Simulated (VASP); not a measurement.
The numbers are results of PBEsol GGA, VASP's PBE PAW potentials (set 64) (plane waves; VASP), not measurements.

Input for VASP

### INCAR
```
! general
SYSTEM   =  Sn
PREC     =  Accurate
ENCUT    =  400
LREAL    =  .FALSE.
LASPH    =  .TRUE.
ICHARG   =  11

! electronic loop
EDIFF    =  1E-7
NELM     =  100
ALGO     =  Normal
LMAXMIX  =  4

! smearing
ISMEAR   =  0
SIGMA    =  0.05

! functional
GGA      =  PS

! output
LWAVE    =  .FALSE.
LCHARG   =  .FALSE.
LORBIT   =  11
```

### KPOINTS
```
k-points along high-symmetry lines
15
Line-mode
Reciprocal
  0.000000   0.000000   0.000000 ! GAMMA
  0.500000   0.000000   0.500000 ! X

  0.500000   0.000000   0.500000 ! X
  0.625000   0.250000   0.625000 ! U

  0.375000   0.375000   0.750000 ! K
  0.000000   0.000000   0.000000 ! GAMMA

  0.000000   0.000000   0.000000 ! GAMMA
  0.500000   0.500000   0.500000 ! L

  0.500000   0.500000   0.500000 ! L
  0.500000   0.250000   0.750000 ! W

  0.500000   0.250000   0.750000 ! W
  0.500000   0.000000   0.500000 ! X
```

File POSCAR:
```
Sn
1
    0.0000000000     3.2689568385     3.2689568385
    3.2689568385     0.0000000000     3.2689568385
    3.2689568385     3.2689568385     0.0000000000
Sn
2
Direct
  0.0000000000   0.0000000000   0.0000000000
  0.2500000000   0.2500000000   0.2500000000
```

POTCAR, in this order: Sn_d (PBE.64 set). Program: vasp_std. Read from the step before: CHGCAR.

The resulting files:

**OUTCAR**
```
 ion  position               nearest neighbor table
   1  0.000  0.000  0.000-   2 2.83   2 2.83   2 2.83   2 2.83
   2  0.250  0.250  0.250-   1 2.83   1 2.83   1 2.83   1 2.83
  LATTYP: Found a face centered cubic cell.
 ALAT       =     6.5379136770
 Subroutine PRICEL returns:
 Original cell was already a primitive cell.
 Subroutine GETGRP returns: Found 48 space group operations
The static configuration has the point symmetry T_d .
 The point group associated with its full space group is O_h .
The dynamic configuration has the point symmetry T_d .
 Subroutine INISYM returns: Found 48 space group operations
   k-points           NKPTS =     90   k-points in BZ     NKDIM =     90   number of bands    NBANDS=     18
   number of dos      NEDOS =    301   number of ions     NIONS =      2
   total plane-waves  NPLWV =  27000
   dimension x,y,z NGX =    30 NGY =   30 NGZ =   30
   dimension x,y,z NGXF=    60 NGYF=   60 NGZF=   60
   ions per type =               2
   PREC   = accura    normal or accurate (medium, high low for compatibility)
   ISTART =      0    job   : 0-new  1-cont  2-samecut
   ICHARG =     11    charge: 1-file 2-atom 10-const
   ISPIN  =      1    spin polarized calculation?
   LNONCOLLINEAR =      F non collinear calculations
   LSORBIT =      F    spin-orbit coupling
   INIWAV =      1    electr: 0-lowe 1-rand  2-diag
...
```

**OSZICAR**
```
       N       E                     dE             d eps       ncg     rms          rms(c)
DAV:   1     0.190910152038E+03    0.19091E+03   -0.13213E+04  3242   0.189E+03
DAV:   2     0.111145142886E+02   -0.17980E+03   -0.17782E+03  3278   0.397E+02
DAV:   3    -0.644661761747E+01   -0.17561E+02   -0.17288E+02  3640   0.137E+02
DAV:   4    -0.703155318196E+01   -0.58494E+00   -0.57697E+00  3620   0.268E+01
DAV:   5    -0.705479940124E+01   -0.23246E-01   -0.23240E-01  4438   0.490E+00
DAV:   6    -0.705542391159E+01   -0.62451E-03   -0.62450E-03  3928   0.648E-01
DAV:   7    -0.705544953009E+01   -0.25619E-04   -0.25618E-04  4528   0.115E-01
DAV:   8    -0.705545021307E+01   -0.68298E-06   -0.68349E-06  3942   0.160E-02
DAV:   9    -0.705545022103E+01   -0.79567E-08   -0.71251E-08  2312   0.253E-03
   1 F= -.70554502E+01 E0= -.70534286E+01  d E =-.404320E-02
```

File OUTCAR:
```
 val. band max:        5.2909625597   @ k =   0.5000   0.4821   0.5179

 cond. band min:       5.3170294958   @ k =   0.0357   0.0357   0.0357



 k-point     1 :       0.0000    0.0000    0.0000
  band No.  band energies     occupation
      1     -16.2986      2.00000
      2     -16.2986      2.00000
      3     -16.2986      2.00000
      4     -16.2412      2.00000
      5     -16.2412      2.00000
      6     -15.9474      2.00000
      7     -15.9474      2.00000
      8     -15.9474      2.00000
      9     -15.9406      2.00000
     10     -15.9406      2.00000
     11      -5.2257      2.00000
     12       4.4118      2.00000
     13       5.3445      0.35836
     14       5.3445      0.35834
     15       5.3445      0.35834
     16       7.4042      0.00000
     17       7.4042      0.00000
     18       7.4042      0.00000

 k-point     2 :       0.0357    0.0000    0.0357
  band No.  band energies     occupation
      1     -16.2996      2.00000
      2     -16.2993      2.00000
      3     -16.2993      2.00000
      4     -16.2403      2.00000
      5     -16.2383      2.00000
      6     -15.9575      2.00000
      7     -15.9463      2.00000
      8     -15.9463      2.00000
      9     -15.9415      2.00000
     10     -15.9327      2.00000
     11      -5.2095      2.00000
     12       4.1586      2.00000
     13       5.2625      1.83872
     14       5.2625      1.83871
     15       5.5910      0.00000
     16       7.3460      0.00000
     17       7.5063      0.00000
     18       7.5063      0.00000

 k-point     3 :       0.0714    0.0000    0.0714
  band No.  band energies     occupation
      1     -16.3021      2.00000
      2     -16.3014      2.00000
      3     -16.3014      2.00000
      4     -16.2374      2.00000
      5     -16.2303      2.00000
      6     -15.9723      2.00000
      7     -15.9443      2.00000
      8     -15.9434      2.00000
      9     -15.9434      2.00000
     10     -15.9245      2.00000
...
```

The printed "val. band max" and "cond. band min" aren't the edges of a gap: they are only the states next to the Fermi level, which here comes from the k-points of the path. With 28 electrons, 14 bands would be filled, but bands 13 to 15 meet at Γ, so the gap is zero.

The density is held fixed in this step, so its total energy and stress have no physical meaning. Unless said otherwise, spin-orbit coupling is left out, though it shifts the bands of the heavy elements here.

The compound is Sn in the diamond structure, grey tin, stable below 13 °C. It was relaxed first.
